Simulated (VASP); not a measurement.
# Li3TeBr (antiperovskite type (invented)) in VASP: a series of runs

Li3TeBr (antiperovskite type (invented)) is run at these levels: PBEsol; tasks: single point.

Program: VASP 6.6.1. These are calculated values, not measurements. Logs are shortened: lines on timing, memory, paths and dates and some standing lists are left out, and cuts for length are marked.

## (1) The cell of the first run

It takes space group Pm-3m (No. 221, cubic). The conventional cell has a = 5.182 Å, b = 5.182 Å, c = 5.182 Å, α = 90.00°, β = 90.00°, γ = 90.00°. Within 4.8 Å of Br (site symmetry m-3m) lie 12 Li at 3.66 Å and 8 Te at 4.49 Å. Te (site symmetry m-3m) has 6 Li at 2.59 Å within 3.4 Å. Within 3.4 Å of Li (site symmetry 4/mmm) lie 2 Te at 2.59 Å.

## (2) Single point, PBEsol (strain hydro of +0.005)

INCAR

```
SYSTEM = Li3TeBr
PREC = Accurate
ENCUT = 520
EDIFF = 1E-6
ISMEAR = 0
SIGMA = 0.01
LREAL = .FALSE.
LASPH = .TRUE.
NELM = 60
ALGO = Normal
ISIF = 2
LWAVE = .FALSE.
LCHARG = .FALSE.
GGA = PS
NBANDS = 19
```

KPOINTS

```
Automatic mesh
0
G
  4 4 4
  0 0 0
```

POSCAR

```
Li3TeBr
1.0
    5.1818187789      0.0000000000      0.0000000000
    0.0000000000      5.1818187789      0.0000000000
    0.0000000000      0.0000000000      5.1818187789
Br Te Li
1 1 3
Direct
    0.0000000000      0.0000000000      0.0000000000
    0.5000000000      0.5000000000      0.5000000000
    0.5000000000      0.5000000000      0.0000000000
    0.5000000000      0.0000000000      0.5000000000
    0.0000000000      0.5000000000      0.5000000000
```

Potentials or basis: VASP PAW PBE potentials, release 64 (Br, Te, Li_sv).

Started as:

```sh
> cat potpaw_PBE.64/Br/POTCAR potpaw_PBE.64/Te/POTCAR potpaw_PBE.64/Li_sv/POTCAR > POTCAR
> mpirun -np 1 vasp_std > vasp.out
```

OUTCAR:

```text
SYSTEM = Li3TeBr
   PREC = Accurate
   ENCUT = 520
   EDIFF = 1E-6
   ISMEAR = 0
   LREAL = .FALSE.
   LASPH = .TRUE.
   NELM = 60
   ISIF = 2
   GGA = PS

 ion  position               nearest neighbor table
   1  0.000  0.000  0.000-
   2  0.500  0.500  0.500-   3 2.59   4 2.59   5 2.59   3 2.59   4 2.59   5 2.59
   3  0.500  0.500  0.000-   2 2.59   2 2.59
   4  0.500  0.000  0.500-   2 2.59   2 2.59
   5  0.000  0.500  0.500-   2 2.59   2 2.59

  LATTYP: Found a simple cubic cell.
 ALAT       =     5.1818187789

  Lattice vectors:

 A1 = (   5.1818187789,   0.0000000000,   0.0000000000)
 A2 = (   0.0000000000,   5.1818187789,   0.0000000000)
 A3 = (   0.0000000000,   0.0000000000,   5.1818187789)

Analysis of symmetry for initial positions (statically):
=====================================================================
 Subroutine PRICEL returns:
 Original cell was already a primitive cell.

 Routine SETGRP: Setting up the symmetry group for a
 simple cubic supercell.

 Subroutine GETGRP returns: Found 48 space group operations
[... 9 lines left out ...]

 Routine SETGRP: Setting up the symmetry group for a
 simple cubic supercell.

 Subroutine GETGRP returns: Found 48 space group operations
[... 11 lines left out ...]
                                     Primitive cell

  volume of cell :     139.1383

  direct lattice vectors                    reciprocal lattice vectors
     5.181818779  0.000000000  0.000000000     0.192982434  0.000000000  0.000000000
     0.000000000  5.181818779  0.000000000     0.000000000  0.192982434  0.000000000
     0.000000000  0.000000000  5.181818779     0.000000000  0.000000000  0.192982434

  length of vectors
     5.181818779  5.181818779  5.181818779     0.192982434  0.192982434  0.192982434

  position of ions in fractional coordinates (direct lattice)
     0.000000000  0.000000000  0.000000000
     0.500000000  0.500000000  0.500000000
     0.500000000  0.500000000  0.000000000
     0.500000000  0.000000000  0.500000000
     0.000000000  0.500000000  0.500000000

  ion indices of the primitive-cell ions
   primitive index   ion index
                 1           1
                 2           2
                 3           3
                 4           4
                 5           5

----------------------------------------------------------------------------------------

 KPOINTS: Automatic mesh
[... 51 lines left out ...]
   ENCUT  =  520.0 eV  38.22 Ry    6.18 a.u.   9.63  9.63  9.63*2*pi/ulx,y,z
   NELM   =     60;   NELMIN=  2; NELMDL= -5     # of ELM steps
   EDIFF  = 0.1E-05   stopping-criterion for ELM
   LREAL  =      F    real-space projection
   EDIFFG = 0.1E-04   stopping-criterion for IOM
   NSW    =      0    number of steps for IOM
   IBRION =     -1    ionic relax: 0-MD 1-quasi-New 2-CG
   NFREE  =      0    steps in history (QN), initial steepest desc. (CG)
   ISIF   =      2    stress and relaxation
   ISYM   =      2    0-nonsym 1-usesym 2-fastsym
   POTIM  = 0.5000    time-step for ionic-motion
   TEBEG  =    0.0;   TEEND  =   0.0 temperature during run
   PSTRESS=    0.0 pullay stress
   NELECT =      22.0000    total number of electrons
   NUPDOWN=      -1.0000    fix difference up-down
   EMIN   =  10.00;   EMAX   =-10.00  energy-range for DOS
   EFERMI =   0.00;   METHOD = LEGACY
   ISMEAR =     0;   SIGMA  =   0.01  broadening in eV -4-tet -1-fermi 0-gaus
   EFERMI_NEDOS =   21; number of points for ismear=-14 and -15
   IALGO  =     38    algorithm
   IMIX   =      4    mixing-type and parameters
     AMIX     =   0.40;   BMIX     =  1.00
     AMIX_MAG =   1.60;   BMIX_MAG =  1.00
  volume/ion in A,a.u.               =      27.83       187.79
  Fermi-wavevector in a.u.,A,eV,Ry     =   0.885252  1.672883 10.662489  0.783671
  Thomas-Fermi vector in A             =   2.006260
   LORBIT       =      0    0 simple, 1 ext, 2 COOP (PROOUT), +10 PAW based schemes
   GGA     = PS    functional components
   LHFCALC =     F    Hartree Fock is set to
   AEXX    =    0.0000 exact exchange contribution
   IVDW    =     0    specifies the selected vdW correction
   LEPSILON=     F    determine dielectric tensor
   LRPA    =     F    only Hartree local field effects (RPA)
 non-spin polarized calculation
 Gauss-broadening in eV      SIGMA  =   0.01
  energy-cutoff  :      520.00
  volume of cell :      139.14
 maximum number of plane-waves:      3840
 NGX is ok and might be reduce to    40
   NGX = 19   NGY = 19   NGZ = 19

 number of electron      21.9999981 magnetization

 Free energy of the ion-electron system (eV)
  ---------------------------------------------------
  ext. energy  EPLUGINS =         0.00000000
  ---------------------------------------------------
  free energy    TOTEN  =       -16.05824963 eV

  energy without entropy =      -16.05824963  energy(sigma->0) =      -16.05824963

 E-fermi :   0.0012     XC(G=0):  -7.2977

 val. band max:       -0.1276760429   @ k =   0.5000   0.5000   0.0000
 cond. band min:       2.9482613095   @ k =   0.0000   0.0000   0.0000
 fundamental gap:      3.0759373523
 Fermi energy:         0.0011834452

 k-point     1 :       0.0000    0.0000    0.0000
  band No.  band energies     occupation
      1     -44.7537      2.00000
      2     -44.7509      2.00000
      3     -44.7509      2.00000
      4     -12.7547      2.00000
      5      -9.2822      2.00000
      6      -1.6229      2.00000
[... 197 lines left out ...]
      6      -1.3488      2.00000
[... 11 lines left out ...]
     18       7.8225      0.00000
     19       7.8225      0.00000

------------------------ aborting loop because EDIFF is reached ----------------------------------------

  FORCE on cell =-STRESS in cart. coord.  units (eV):
  Direction    XX          YY          ZZ          XY          YZ          ZX
  --------------------------------------------------------------------------------------
  -------------------------------------------------------------------------------------
  Total       -0.2076913     -0.2076913     -0.2076913     -0.0000000      0.0000000     -0.0000000
  in kB       -2.3915653     -2.3915653     -2.3915653     -0.0000000      0.0000000     -0.0000000
  external PRESSURE =      -2.3915653 kB  Pullay stress =       0.0000000 kB

 VOLUME and BASIS-vectors are now :
 -----------------------------------------------------------------------------
  energy-cutoff  :      520.00
  volume of cell :      139.14
      direct lattice vectors                 reciprocal lattice vectors
     5.181818779  0.000000000  0.000000000     0.192982434  0.000000000  0.000000000
     0.000000000  5.181818779  0.000000000     0.000000000  0.192982434  0.000000000
     0.000000000  0.000000000  5.181818779     0.000000000  0.000000000  0.192982434

 POSITION                                       TOTAL-FORCE (eV/Angst)
 -----------------------------------------------------------------------------------
      0.00000      0.00000      0.00000         0.000000      0.000000      0.000000
      2.59091      2.59091      2.59091         0.000000      0.000000      0.000000
      2.59091      2.59091      0.00000         0.000000      0.000000      0.000000
      2.59091      0.00000      2.59091         0.000000      0.000000      0.000000
      0.00000      2.59091      2.59091         0.000000      0.000000      0.000000
 -----------------------------------------------------------------------------------
    total drift:                                0.000000      0.000000     -0.000000

  FREE ENERGIE OF THE ION-ELECTRON SYSTEM (eV)
  ---------------------------------------------------
  free  energy   TOTEN  =       -16.0582496308 eV

  energy  without entropy=      -16.0582496308  energy(sigma->0) =      -16.05824963
```

OSZICAR:

```text
N       E                     dE             d eps       ncg     rms          rms(c)
DAV:   1     0.109524958004E+03    0.10952E+03   -0.90915E+03   380   0.104E+03
DAV:   2     0.135295020553E+01   -0.10817E+03   -0.10307E+03   468   0.224E+02
DAV:   3    -0.154092908342E+02   -0.16762E+02   -0.16672E+02   638   0.590E+01
DAV:   4    -0.163803035086E+02   -0.97101E+00   -0.96629E+00   634   0.188E+01
DAV:   5    -0.164481097761E+02   -0.67806E-01   -0.67797E-01   565   0.343E+00    0.350E+00
DAV:   6    -0.160905565483E+02    0.35755E+00   -0.46924E-01   430   0.262E+00    0.221E+00
DAV:   7    -0.160409624375E+02    0.49594E-01   -0.34203E-01   480   0.223E+00    0.111E+00
DAV:   8    -0.160563225250E+02   -0.15360E-01   -0.58539E-02   583   0.118E+00    0.408E-01
DAV:   9    -0.160578257851E+02   -0.15033E-02   -0.28329E-03   513   0.277E-01    0.150E-01
DAV:  10    -0.160582086189E+02   -0.38283E-03   -0.68767E-04   436   0.127E-01    0.719E-02
DAV:  11    -0.160582099179E+02   -0.12989E-05   -0.66883E-05   538   0.547E-02    0.442E-02
DAV:  12    -0.160582537586E+02   -0.43841E-04   -0.11397E-04   416   0.458E-02    0.389E-02
DAV:  13    -0.160582488804E+02    0.48783E-05   -0.15578E-05   513   0.180E-02    0.576E-03
DAV:  14    -0.160582498834E+02   -0.10031E-05   -0.20042E-06   426   0.631E-03    0.931E-03
DAV:  15    -0.160582496308E+02    0.25265E-06   -0.55321E-07   333   0.358E-03
   1 F= -.16058250E+02 E0= -.16058250E+02  d E =-.407199E-75
```

stdout:

```text
POSCAR found type information on POSCAR BrTeLi
 POSCAR found :  3 types and       5 ions
 scaLAPACK will be used
 -----------------------------------------------------------------------------
|                                                                             |
|                                                                             |
|     You enforced a specific xc type in the INCAR file but a different       |
|     I HOPE YOU KNOW WHAT YOU ARE DOING!                                     |
|                                                                             |
 -----------------------------------------------------------------------------

 LDA part: xc-table for (Slater+PW92), standard interpolation
 POSCAR, INCAR and KPOINTS ok, starting setup
 FFT: planning ... GRIDC
 FFT: planning ... GRID_SOFT
 FFT: planning ... GRID
 WAVECAR not read
 entering main loop
```

Wall time 16 s (1 thread of AMD EPYC 9R45 (Zen 5), shared host); peak memory 0.21 GiB.

What came out:

| Property | Result |
| --- | --- |
| Free energy | -16.0582 eV |
| Band gap on the k mesh | 3.08 eV (least direct gap 3.20 eV) |

Levels at points of the mesh, in eV from the valence-band top:
```tsv
k point	band 9	band 10	band 11	band 12	band 13	band 14
(0.00, 0.00, 0.00)	-0.23	-0.23	-0.23	3.08	4.88	4.88
(0.50, 0.00, 0.00)	-0.95	-0.77	-0.77	5.42	5.48	5.59
(0.50, 0.50, 0.00)	-0.68	0.00	0.00	3.20	5.12	5.33
(0.50, 0.50, 0.50)	-0.95	-0.95	-0.95	4.84	4.84	4.84
```

Caveat: the cell differs from its parent crystal (strain hydro of +0.005); the cutoff is under 1.25 times the usual one of these potentials, so pressure, stress and relaxed cells hold a basis-set (Pulay) error; the PAW data sets were made with another functional, which shifts forces and pressure a little; spin-orbit coupling is left out, which moves the levels of the heavy elements.

## (3) Single point, PBEsol (strain zz of -0.005)

INCAR

```
ALGO = Normal ; EDIFF = 1E-7
ENCUT = 520 ; GGA = PS
ISIF = 2 ; ISMEAR = 0
LASPH = T ; LCHARG = F
LREAL = F ; LWAVE = F
NBANDS = 19 ; NELM = 80
PREC = Accurate ; SIGMA = 0.01
```

KPOINTS

```
k-points
0
Gamma
  4 4 4
```

POSCAR, as its differences from that of step 2:

```diff
@@ -2,5 +2,5 @@
 1.0
-    5.1818187789      0.0000000000      0.0000000000
-    0.0000000000      5.1818187789      0.0000000000
-    0.0000000000      0.0000000000      5.1818187789
+    5.1560385860      0.0000000000      0.0000000000
+    0.0000000000      5.1560385860      0.0000000000
+    0.0000000000      0.0000000000      5.1302583931
 Br Te Li
```

Potentials or basis: VASP PAW PBE potentials, release 64 (Br, Te, Li_sv).

Started as:

```sh
> cat potpaw_PBE.64/Br/POTCAR potpaw_PBE.64/Te/POTCAR potpaw_PBE.64/Li_sv/POTCAR > POTCAR
> mpirun -np 1 vasp_std > vasp.out
```

Run time: 28 s. Hardware: 1 thread of AMD EPYC 9R45 (Zen 5), shared host; peak memory 0.23 GiB.

It converged, with:

```
Free energy            : -16.0579 eV
Band gap on the k mesh : 3.11 eV (least direct gap 3.17 eV)
```

Levels at points of the mesh, in eV from the valence-band top:
| k point | band 7 | band 8 | band 9 | band 10 | band 11 | band 12 | band 13 | band 14 | band 15 | band 16 |
| --- | --- | --- | --- | --- | --- | --- | --- | --- | --- | --- |
| (0.00, 0.00, 0.00) | -1.55 | -1.54 | -0.25 | -0.24 | -0.24 | 3.11 | 4.86 | 4.90 | 7.96 | 7.96 |
| (0.50, 0.00, 0.00) | -1.21 | -0.98 | -0.98 | -0.82 | -0.81 | 5.47 | 5.50 | 5.64 | 6.17 | 6.18 |
| (0.50, 0.50, 0.00) | -2.00 | -0.84 | -0.72 | 0.00 | 0.00 | 3.19 | 5.17 | 5.33 | 5.33 | 7.21 |
| (0.00, 0.00, 0.50) | -1.22 | -0.98 | -0.98 | -0.81 | -0.81 | 5.45 | 5.51 | 5.64 | 6.14 | 6.14 |
| (0.50, 0.00, 0.50) | -1.99 | -0.83 | -0.73 | -0.01 | -0.01 | 3.17 | 5.15 | 5.30 | 5.31 | 7.20 |
| (0.50, 0.50, 0.50) | -1.28 | -1.28 | -0.98 | -0.98 | -0.98 | 4.85 | 4.85 | 4.89 | 7.73 | 7.75 |

Caveat: the cell differs from its parent crystal (strain zz of -0.005); the cutoff is under 1.25 times the usual one of these potentials, so pressure, stress and relaxed cells hold a basis-set (Pulay) error; the PAW data sets were made with another functional, which shifts forces and pressure a little; spin-orbit coupling is left out, which moves the levels of the heavy elements. A k mesh can miss the band edges.

## (4) Single point, PBEsol

This run uses another cell than the first one, of 27.41 Å³/atom.

INCAR

```
SYSTEM = Li3TeBr
ALGO = Normal
EDIFF = 1E-6
ENCUT = 520
GGA = PS
ISIF = 2
ISMEAR = 0
LASPH = .True.
LCHARG = .False.
LREAL = .False.
LWAVE = .False.
NBANDS = 19
NELM = 60
PREC = Accurate
SIGMA = 0.01
```

KPOINTS

```
k-points
0
Gamma
  6 6 6
  0 0 0
```

POSCAR, as its differences from that of step 3:

```diff
@@ -4,3 +4,3 @@
     0.0000000000      5.1560385860      0.0000000000
-    0.0000000000      0.0000000000      5.1302583931
+    0.0000000000      0.0000000000      5.1560385860
 Br Te Li
```

Started as:

```sh
> cat potpaw_PBE.64/Br/POTCAR potpaw_PBE.64/Te/POTCAR potpaw_PBE.64/Li_sv/POTCAR > POTCAR
> mpirun -np 1 vasp_std > vasp.out
```

Wall time 27 s (1 thread of AMD EPYC 9R45 (Zen 5), shared host); peak memory 0.23 GiB.

Results (log left out):

- Free energy: -16.0590 eV
- Band gap on the k mesh: 3.10 eV (least direct gap 3.19 eV)

Levels at points of the mesh, in eV from the valence-band top:
```
           k point  band 8  band 9  band 10  band 11  band 12  band 13  band 14  band 15
(0.00, 0.00, 0.00)   -1.53   -0.24    -0.24    -0.24     3.10     4.88     4.88     7.96
(0.50, 0.00, 0.00)   -0.97   -0.97    -0.80    -0.80     5.47     5.49     5.63     6.16
(0.50, 0.50, 0.00)   -0.82   -0.71     0.00     0.00     3.19     5.15     5.32     5.32
(0.50, 0.50, 0.50)   -1.26   -0.97    -0.97    -0.97     4.86     4.86     4.86     7.73
```

Caveat: the cutoff is under 1.25 times the usual one of these potentials, so pressure, stress and relaxed cells hold a basis-set (Pulay) error; the PAW data sets were made with another functional, which shifts forces and pressure a little; spin-orbit coupling is left out, which moves the levels of the heavy elements. A k mesh can miss the band edges.

## (5) Overview

```csv
cell,k mesh,gap on the mesh (eV)
"a = 5.182 Å, 5 atoms",4 × 4 × 4,3.08
"a = 5.156, b = 5.156, c = 5.130 Å, 5 atoms",4 × 4 × 4,3.11
"a = 5.156 Å, 5 atoms",6 × 6 × 6,3.10
```

Alike in all rows: task single point; level PBEsol; potentials or basis VASP PAW PBE potentials, release 64 (Br, Te, Li_sv); no spin polarisation; cutoff (eV) 520; smearing gaussian 0.01 eV.

Caveats: the cutoff is under 1.25 times the usual one of these potentials, so pressure, stress and relaxed cells hold a basis-set (Pulay) error; the PAW data sets were made with another functional, which shifts forces and pressure a little; spin-orbit coupling is left out, which moves the levels of the heavy elements.

Absolute energies hang on the potentials; compare differences alone.
